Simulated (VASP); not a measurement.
A 62-atom supercell of SiC (zinc blende) holds Si vacancy with a neighbouring C vacancy in charge state +1. It is relaxed twice, with the total moment held at 1 and at 3 μB. Computed with PBE GGA, VASP's PBE PAW potentials (set 64) (plane waves; VASP). Settings: PREC = Normal, LREAL = Auto, ISYM = 0, NELECT = 247.0, EDIFF = 1E-5, 400 eV cut-off, 1×1×1 Γ-centred mesh, Gaussian smearing of 0.050 eV, potentials Si C.

The cell is charged, with a uniform compensating background. The supercell is sampled at Γ alone, which is coarse: total energies, pressure and levels can be off, energies of defects by several tenths of an eV.

**Question.** Which spin state lies lower, and by how much?

**Answer.** The state with 1 μB lies lower, by 0.59 eV.

The cell is a supercell with a defect, built from SiC (zinc blende).
